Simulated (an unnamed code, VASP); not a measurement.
# Cross-check of AlN between VASP and the unnamed code

Wanted: the spread between two codes on one cell, functional and k mesh. The cell is generated by rule, not measured, and may not be a known phase. The structure shown is the end of the unnamed-code relaxation below.

Method: plane waves, with VASP 6.6.1 beside it; LDA, in the unnamed code.

The structure was built from a prototype and need not be the compound's stable phase.

### Step 1. The structure

The structure is trigonal, space group R3m (No. 160). The conventional cell has a = 3.111 Å, b = 3.111 Å, c = 7.485 Å, α = 90.00°, β = 90.00°, γ = 120.00°. Nearest to Al lie 4 N at 1.88 to 1.90 Å. N has 4 Al at 1.88 to 1.90 Å nearest. Farther neighbours and most contacts between anions are not listed.

### Step 2. The unnamed code: relaxation, LDA

The unnamed code runs on its default PAW (the set named soft_2) files.

This run makes the geometry at which the two programs are then compared.

File input.yaml:

```yaml
crystal:
  lattice:
    - [3.111, 0.0, 0.0]
    - [-1.5555, 2.6942050312, 0.0]
    - [0.0, 0.0, 7.6214862278]
  atoms:
    - { symbol: Al, position: [0.0, 0.0, 0.0] }
    - { symbol: "N", position: [0.0, 0.0, 0.25] }
    - { symbol: Al, position: [0.3333333333, 0.6666666667, 0.3333333333] }
    - { symbol: "N", position: [0.3333333333, 0.6666666667, 0.5833333333] }
    - { symbol: Al, position: [0.6666666667, 0.3333333333, 0.6666666667] }
    - { symbol: "N", position: [0.6666666667, 0.3333333333, 0.9166666667] }
kpoints:
  mp_grid: { grid: [8, 8, 4] }
scf:
  occupations: { method: fixed }
  max_iter: 120
hamiltonian:
  xc: lda
output: {}
relax:
  f_tol: 0.01
  max_steps: 40
  cell: { fix: [a, b, angles] }
```

On the command line:

```bash
> dft run input.yaml --threads 4 --pin off --max-ram 8192MiB --backend cpu --events-out ev --progress --plain --runs-dir out
```

Numbers of over 12 decimals in the logs are rounded to 6 here.

Log:

```text
Engine: dft, aarch64-unknown-linux-gnu
Pseudopotentials: kind: paw
Pseudopotential: Al, paw, valence charge 3, recommended cutoff 420 eV (normal), Al.paw
Pseudopotential: N, paw, valence charge 5, recommended cutoff 420 eV (normal), N.paw
Functional definition: SPW92
  exchange = slater_x
  correlation = pw_c
Crystal: 6 atoms, lattice volume = 63.881 Å³
Basis set: ecut = 420 eV, 1249 PW (Γ)
Bands: 18, of which v1, the nominal top of the filled ones, is band 12 counted from 1 (11 counted from 0)
Symmetry: 18 space group operations
Space group: R3m (ITA 160), of the structure as read, at distance tolerance 4.0e-5 Å
k-points: 35 of 256 (time reversal used)
Non-local potential: Al, projectors of the file, l = 0: 2, l = 1: 2, l = 2: 1
Non-local potential: N, projectors of the file, l = 0: 2, l = 1: 2, l = 2: 1
PAW form: soft (Blöchl's): semilocal exchange-correlation on the pseudo side does not see the compensation charge
PAW frozen core: Al, regenerated for the run's functional, and the local potential with it (the file was generated under x = pbe(κ = 0.804, μ = 0.219515), c = pbe(β = 0.066725))
PAW frozen core: N, regenerated for the run's functional, and the local potential with it (the file was generated under x = pbe(κ = 0.804, μ = 0.219515), c = pbe(β = 0.066725))
PAW one-centre angular grid: Al, 110 points (default); XC on 64 Gauss nodes
PAW one-centre angular grid: N, 110 points (default); XC on 64 Gauss nodes
Initial density: superposition of atomic densities (neutral atoms: chi_scale 0, normalization atom), corrected by the library's trained network
Initial wavefunctions: pseudopotential atomic-orbital guess
Functional: x = slater, c = lda
SCF iter   1: F=—  HF=-2669.391159 eV  |F-HF|=—  |Δ(HF+E_count)|=         —  Δρ=8.79e-3  dr2=5.71e-2  ethr=1.77e-3  ⟨swp⟩=4.8  Hψ=3022  notcnv=0  defer=129
preconditioner: auto → none  [insulator: Δε(μ)=3.096 eV  Ē_g=12.804 eV  n_scr=4 (ndim 8)  ℏωp=22.8 eV  f_vac=0.000  ε∞_Penn≈4.2]
SCF iter   2: F=—  HF=-2669.376972 eV  |F-HF|=—  |Δ(HF+E_count)|=   1.42e-2  Δρ=4.97e-3  dr2=9.18e-3  ethr=2.38e-4  ⟨swp⟩=2.4  Hψ=1311  notcnv=0  defer=135
SCF iter   3: F=—  HF=-2669.374068 eV  |F-HF|=—  |Δ(HF+E_count)|=   2.90e-3  Δρ=1.45e-3  dr2=5.42e-4  ethr=3.82e-5  ⟨swp⟩=2.0  Hψ=992  notcnv=0  defer=99
automatic band count: iteration 3 solves 17 bands in place of 18: the levels show a gap, and the empty bands left out lie too high to hold charge; the band table lists the bands solved (type scf.n_extra_bands for more)
SCF iter   4: F=—  HF=-2669.373822 eV  |F-HF|=—  |Δ(HF+E_count)|=   2.46e-4  Δρ=1.26e-4  dr2=3.47e-6  ethr=2.26e-6  ⟨swp⟩=2.4  Hψ=1003  notcnv=0  defer=100
SCF iter   5: F=—  HF=-2669.373822 eV  |F-HF|=—  |Δ(HF+E_count)|=   1.31e-7  Δρ=7.83e-6  dr2=1.94e-8  ethr=1.45e-8  ⟨swp⟩=2.1  Hψ=994  notcnv=0  defer=25
SCF iter   6: F=-2669.373822 eV  HF=-2669.373822 eV  |F-HF|=1.14e-10  |Δ(HF+E_count)|=  8.79e-10  Δρ=7.04e-7  dr2=1.84e-10  ethr=8.07e-11  ⟨swp⟩=2.0  Hψ=1729  notcnv=0
SCF 1 converged in 6 iterations: F = -2669.373822 eV  dr2 = 1.84e-10
  greatest PAW one-centre occupation: 0.780 electrons in one spin orbital (limit 2), on the N atom at site 5 (counted from 0), in its partial waves of l = 0
relax step   1: F+E_penalty+E_count = -2669.37382164 eV  Δ(F+E_penalty+E_count) = +0.000e0 eV  max|allowed force component| = 1.027e-3 eV/Å  Δτ_max = 0.0000 Å  P = -7.687 GPa  Ω = 63.881 Å³  fix = [a, b, alpha, beta, gamma]  reactions: a -7.665, b -7.665 GPa  (6 SCF iters, dr2 threshold 1.00e-7 eV, accepted)
[...]
relax step   4: F+E_penalty+E_count = -2669.40567397 eV  Δ(F+E_penalty+E_count) = -7.577e-5 eV  max|allowed force component| = 1.936e-3 eV/Å  Δτ_max = 0.0011 Å  P = -4.280 GPa  Ω = 62.762 Å³  energy of the carried Pulay correction = +4.646e-3 eV  fix = [a, b, alpha, beta, gamma]  reactions: a -6.425, b -6.425 GPa  (3 SCF iters, dr2 threshold 5.90e-8 eV, accepted)
[...]
relax step   5: F+E_penalty+E_count = -2669.40183002 eV  Δ(F+E_penalty+E_count) = +3.844e-3 eV  max|allowed force component| = 1.829e-3 eV/Å  Δτ_max = 0.0000 Å  P = -4.386 GPa  Ω = 62.762 Å³  fix = [a, b, alpha, beta, gamma]  reactions: a -6.489, b -6.489 GPa  stress off target by 1.80e-1 GPa on what of the cell is left free  SCF on the basis re-selected at this cell (its energy is not comparable with the rows above)  (5 SCF iters)
[...]
relax step   6: F+E_penalty+E_count = -2669.40195791 eV  Δ(F+E_penalty+E_count) = -1.279e-4 eV  max|allowed force component| = 1.969e-6 eV/Å  Δτ_max = 0.0002 Å  P = -4.302 GPa  Ω = 62.735 Å³  energy of the carried Pulay correction = +1.114e-4 eV  fix = [a, b, alpha, beta, gamma]  reactions: a -6.452, b -6.452 GPa  (4 SCF iters, dr2 threshold 8.13e-8 eV, accepted)
[...]
relax step   7: F+E_penalty+E_count = -2669.40182942 eV  Δ(F+E_penalty+E_count) = +1.285e-4 eV  max|allowed force component| = 1.069e-5 eV/Å  Δτ_max = 0.0000 Å  P = -4.304 GPa  Ω = 62.735 Å³  fix = [a, b, alpha, beta, gamma]  reactions: a -6.453, b -6.453 GPa  stress off target by 5.26e-3 GPa on what of the cell is left free  SCF on the basis re-selected at this cell (its energy is not comparable with the rows above)  (4 SCF iters)
basis re-selected at this cell: Δ(F+E_penalty+E_count) = +1.285e-4 eV, ΔP = -0.002 GPa vs the last step (what re-selecting the basis moved, of the pressure what is left beyond the Pulay correction that the steps carried, after the strain that the cell walked since its last selection, with what the two solves' SCF thresholds leave and, on support functions, any second-order correction that the steps lacked; it is no m [...]
SCF converged after 4 iterations
Free energy (F): -2669.401829 eV
Harris-Foulkes:  -2669.401829 eV  (|F-HF|=0.00e0)
Internal energy: -2669.401829 eV  (E = F + TS)
E sigma→0 (E₀):  -2669.401829 eV
Fermi energy:    6.738103 eV
--- Per-component energies (eV) ---
  E_band       = 39.281976
  E_kinetic    = 475.798730
  E_local      = -671.244256  (includes V_loc(G=0)·N_el)
  E_nonlocal   = 172.399671
  E_hartree    = 229.204262
  E_xc         = -301.405739
  E_vxc        = -322.266030  (∫ρ·V_xc dr)
  E_paw        = -1685.836282  (= ΣΔE_a)
  E_vpaw       = -73.814948  (= ΣTr[D̂ρ^β])
  E_aug_tail   = 0.000273  (compensation charges beyond the density's cutoff)
  E_ewald      = -888.725771
  E_core_change = 0.407282  (= ΣΔE_core)
  E_smearing   = -0.000000  (= −TS)
  E_closure    = -0.000000  (closes the sum)
  Σ components = -2669.401829   (vs F -2669.401829, Δ=0.00e0)
--- Forces (eV/Å), atoms counted from 1 ---
  atom   1  Al     0.00000000     0.00000000    -0.00001515
  atom   2  N      0.00000000    -0.00000000     0.00000623
  atom   3  Al     0.00000000     0.00000000    -0.00001515
  atom   4  N      0.00000000    -0.00000000     0.00000623
  atom   5  Al     0.00000000     0.00000000    -0.00001515
  atom   6  N      0.00000000    -0.00000000     0.00000623
  max |Σ_I F_I| component: 2.68e-5 eV/Å
--- Stress (GPa, compression-positive) ---
       -6.452875       0.000000      -0.000000
        0.000000      -6.452875      -0.000000
       -0.000000      -0.000000      -0.005264
  P = ⅓ Tr σ = -4.3037 GPa (-43.037 kbar)
--- Relaxed structure (5 steps of the walk, 5 accepted, 2 SCFs on fresh bases) ---
  F+E_penalty+E_count = -2669.40182942 eV   max|allowed force component| = 1.069e-5 eV/Å   (the final SCF, on the basis selected at the relaxed cell)
  cell:  # Å, volume = 62.7348 Å³
    - [3.111000, 0, 0]
    - [-1.555500, 2.694205, 0]
    - [0, 0, 7.484754]
  atoms:
    - { symbol: Al, position: [-2.59399355011599e-19, 0, -0.000825942] }
    - { symbol: N, position: [2.59399355011599e-19, 0, 0.250826] }
    - { symbol: Al, position: [0.333333, 0.666667, 0.332507] }
    - { symbol: N, position: [0.333333, 0.666667, 0.584159] }
    - { symbol: Al, position: [0.666667, 0.333333, 0.665841] }
    - { symbol: N, position: [0.666667, 0.333333, 0.917493] }
```

The job ended after 9.4 s (4 threads of Arm Neoverse N1, shared host; peak memory 0.37 GiB).

### Step 3. VASP: single point, LDA

The same cell, functional (in two slightly different forms) and mesh now go to VASP, with its own data sets.

Lines of VASP's logs that name or quote its potential files are left out.

File INCAR:

```
SYSTEM = AlN
PREC = Accurate
ENCUT = 600
EDIFF = 1E-06
NELM = 120
ISMEAR = 0
SIGMA = 0.01
LREAL = .FALSE.
ALGO = Normal
GGA = CA
NBANDS = 18
LORBIT = 11
LWAVE = .FALSE.
LCHARG = .FALSE.
ISIF = 2
LASPH = .TRUE.
GGA_COMPAT = .FALSE.
EFERMI = MIDGAP
KPAR = 2
```

File POSCAR:

```
AlN
1.0
    3.1110000000      0.0000000000      0.0000000000
   -1.5555000000      2.6942050312      0.0000000000
    0.0000000000      0.0000000000      7.4847540593
Al N
3 3
Direct
    0.0000000000      0.0000000000      0.9991740578
    0.3333333333      0.6666666667      0.3325073912
    0.6666666667      0.3333333333      0.6658407245
    0.0000000000      0.0000000000      0.2508259422
    0.3333333333      0.6666666667      0.5841592755
    0.6666666667      0.3333333333      0.9174926088
```

File KPOINTS:

```
Automatic mesh
0
Gamma
8 8 4
0 0 0
```

PAW data sets: Al and N (LDA family, release 64).

On the command line:

```bash
> mpirun -np 2 vasp_std
```

Log:

```text
[banner, memory and clock lines left out]
running    2 mpi-ranks, on    1 nodes
 distrk:  each k-point on    1 cores,    2 groups
 distr:  one band on    1 cores,    1 groups

 POSCAR found type information on POSCAR AlN
 POSCAR found :  2 types and       6 ions
 LDA part: xc-table for (Slater(with rela. corr.)+CA(PZ))
 , standard interpolation
 POSCAR, INCAR and KPOINTS ok, starting setup
 FFT: planning ... GRIDC
 FFT: planning ... GRID_SOFT
 FFT: planning ... GRID
 WAVECAR not read
 entering main loop
       N       E                     dE             d eps       ncg     rms          rms(c)
DAV:   1     0.875399183523E+02    0.87540E+02   -0.12391E+04  1260   0.132E+03
DAV:   2    -0.502167817349E+02   -0.13776E+03   -0.13251E+03  1602   0.239E+02
DAV:   3    -0.566240366801E+02   -0.64073E+01   -0.63928E+01  1644   0.570E+01
DAV:   4    -0.566621701303E+02   -0.38133E-01   -0.38117E-01  1724   0.494E+00
DAV:   5    -0.566625328029E+02   -0.36267E-03   -0.36262E-03  1662   0.439E-01    0.149E+01
DAV:   6    -0.492823718236E+02    0.73802E+01   -0.30001E+01  1458   0.320E+01    0.532E+00
DAV:   7    -0.491905590846E+02    0.91813E-01   -0.71273E-01  1506   0.529E+00    0.337E+00
DAV:   8    -0.491052963046E+02    0.85263E-01   -0.10163E-01  1400   0.272E+00    0.430E-01
DAV:   9    -0.491000836189E+02    0.52127E-02   -0.12973E-02  1612   0.636E-01    0.229E-01
DAV:  10    -0.491002320725E+02   -0.14845E-03   -0.10042E-03  1560   0.194E-01    0.107E-01
DAV:  11    -0.491001699262E+02    0.62146E-04   -0.19835E-04  1432   0.926E-02    0.187E-02
DAV:  12    -0.491001699611E+02   -0.34916E-07   -0.24790E-06  1626   0.115E-02
   1 F= -.49100170E+02 E0= -.49100170E+02  d E =0.000000E+00
```

Parts of OUTCAR (step 3):

```text
ion  position               nearest neighbor table
   1  0.000  0.000  0.999-   4 1.88   6 1.90   6 1.90   6 1.90   3 3.07   3 3.07   3 3.07   2 3.07
                             2 3.07   2 3.07
   2  0.333  0.667  0.333-   5 1.88   4 1.90   4 1.90   4 1.90   3 3.07   3 3.07   3 3.07   1 3.07
                             1 3.07   1 3.07
   3  0.667  0.333  0.666-   6 1.88   5 1.90   5 1.90   5 1.90   1 3.07   2 3.07   2 3.07   1 3.07
                             1 3.07   2 3.07
   4  0.000  0.000  0.251-   1 1.88   2 1.90   2 1.90   2 1.90
   5  0.333  0.667  0.584-   2 1.88   3 1.90   3 1.90   3 1.90
   6  0.667  0.333  0.917-   3 1.88   1 1.90   1 1.90   1 1.90

  LATTYP: Found a hexagonal cell.
 ALAT       =     3.1110000000
 C/A-ratio  =     2.4058997298

 Subroutine GETGRP returns: Found  6 space group operations
 (whereof  6 operations were pure point group operations)

The static configuration has the point symmetry C_3v.

 Found     35 irreducible k-points:

   k-points           NKPTS =     35   k-points in BZ     NKDIM =     35   number of bands    NBANDS=     18

   dimension x,y,z NGX =    28 NGY =   28 NGZ =   60
   dimension x,y,z NGXF=    56 NGYF=   56 NGZF=  120

   ENCUT  =  600.0 eV  44.10 Ry    6.64 a.u.   6.21  6.21 14.95*2*pi/ulx,y,z

   NELECT =      24.0000    total number of electrons

 k-points in reciprocal lattice and weights: Automatic mesh
   0.00000000  0.00000000  0.00000000       0.004
   0.12500000 -0.00000000  0.00000000       0.023
   0.25000000 -0.00000000  0.00000000       0.023
   0.37500000 -0.00000000  0.00000000       0.023
   0.50000000 -0.00000000  0.00000000       0.012
   0.12500000  0.12500000  0.00000000       0.023
   0.25000000  0.12500000  0.00000000       0.047
   0.37500000  0.12500000  0.00000000       0.047
   0.25000000  0.25000000  0.00000000       0.023
[...]
0.25000000  0.25000000  0.50000000       0.023
   0.37500000  0.25000000  0.50000000       0.023

 average (electrostatic) potential at core
       1 -69.9590       2 -69.9590       3 -69.9590       4 -59.9436       5 -59.9436
       6 -59.9436

 E-fermi :   7.3326

 k-point     1 :       0.0000    0.0000    0.0000
  band No.  band energies     occupation
    ...
      8       5.2207      2.00000
      9       5.2207      2.00000
     10       5.6253      2.00000
     11       5.6253      2.00000
     12       5.7750      2.00000
     13       9.8663      0.00000
     14      12.4650      0.00000
     15      12.4650      0.00000
     16      15.9757      0.00000
     17      15.9757      0.00000
    ...

 k-point     2 :       0.1250   -0.0000    0.0000
  band No.  band energies     occupation
    ...
      8       4.8028      2.00000
      9       4.8389      2.00000
     10       5.2890      2.00000
     11       5.4861      2.00000
     12       5.6926      2.00000
     13      10.7249      0.00000
     14      12.5802      0.00000
     15      13.0319      0.00000
     16      15.0970      0.00000
     17      15.2276      0.00000
    ...

 k-point     3 :       0.2500   -0.0000    0.0000
  band No.  band energies     occupation
    ...
      8       3.9306      2.00000
      9       4.3363      2.00000
     10       5.0961      2.00000
     11       5.1745      2.00000
     12       5.4149      2.00000
     13      11.1551      0.00000
     14      12.0220      0.00000
     15      13.3450      0.00000
     16      14.6786      0.00000
     17      15.4389      0.00000
    ...

  Total       -2.3631799     -2.3631799      0.1939739     -0.0000000      0.0000000      0.0000000
  in kB      -60.3530447    -60.3530447      4.9538830     -0.0000000      0.0000000      0.0000000
  external PRESSURE =     -38.5840688 kB  Pullay stress =       0.0000000 kB

  energy-cutoff  :      600.00
  volume of cell :       62.73
      direct lattice vectors                 reciprocal lattice vectors
     3.111000000  0.000000000  0.000000000     0.321440051  0.185583500  0.000000000
    -1.555500000  2.694205031  0.000000000     0.000000000  0.371167000  0.000000000
     0.000000000  0.000000000  7.484754059     0.000000000  0.000000000  0.133604924

 POSITION                                       TOTAL-FORCE (eV/Angst)
 -----------------------------------------------------------------------------------
      0.00000      0.00000      7.47857        -0.000000     -0.000000     -0.004711
     -0.00000      1.79614      2.48874        -0.000000     -0.000000     -0.004711
      1.55550      0.89807      4.98365        -0.000000     -0.000000     -0.004711
      0.00000      0.00000      1.87737         0.000000      0.000000      0.004711
     -0.00000      1.79614      4.37229         0.000000      0.000000      0.004711
      1.55550      0.89807      6.86721         0.000000     -0.000000      0.004711
 -----------------------------------------------------------------------------------
    total drift:                               -0.000000      0.000000     -0.000414

  FREE ENERGIE OF THE ION-ELECTRON SYSTEM (eV)
  ---------------------------------------------------
  free  energy   TOTEN  =       -49.1001699611 eV

  energy  without entropy=      -49.1001699611  energy(sigma->0) =      -49.10016996

 total charge
# of ion       s       p       d       tot
------------------------------------------
    1        0.376   0.455   0.000   0.831
    2        0.376   0.455   0.000   0.831
    3        0.376   0.455   0.000   0.831
    4        1.207   2.602   0.000   3.810
    5        1.207   2.602   0.000   3.810
    6        1.207   2.602   0.000   3.810
--------------------------------------------------
tot          4.750   9.172   0.000  13.922

[... 3 further parts left out ...]
```

The run ends at a pressure of -3.86 GPa, with forces up to 0.0047 eV/Å.

### Step 4. Side by side

Known differences besides the potentials themselves: the two LDA forms differ slightly; fixed occupations in the unnamed code, narrow Gaussian smearing in VASP; the cutoff is 420 eV in the unnamed code and 600 eV in VASP; VASP's log shows a relativistic correction to its local exchange, the unnamed code's none; the unnamed code's pressure holds a Pulay correction, VASP's none. Total energies have different zeros and are not compared.

The two programs side by side:

```csv
quantity,unnamed code,VASP,difference
pressure (GPa),-4.30,-3.86,-0.45
gap on the k mesh (eV),3.137,3.115,+0.022
```

The largest component of a force difference here is 5 meV/Å. A gap on the mesh is an upper bound, since the band edges may lie between its points.

### Step 5. Results

| Quantity | Value |
| --- | --- |
| difference in gap on the k mesh (single point, LDA) | 0.022 eV |

In words: The difference in gap on the k mesh is 0.022 eV (single point, LDA), within the 0.08 eV picked in this series as the mark of a large difference. Such differences can come from data sets, numerical settings and the points named under the comparisons, not from the functional's error against experiment.

[Lines on the potential files, build, host, timing and source positions are cut from VASP's logs without a mark.]

[Logs are printed without paths, hosts, clocks, repeated set-up lines and the standing remarks that a program may print on its own settings, such as how far it seeks lower states.]

[Hosts, paths, dates, database ids (printed as entryN), source tags and the programs' standing remarks are cut or masked in the printed files.]

[VASP runs that did not converge can be left out without a line of their own.]
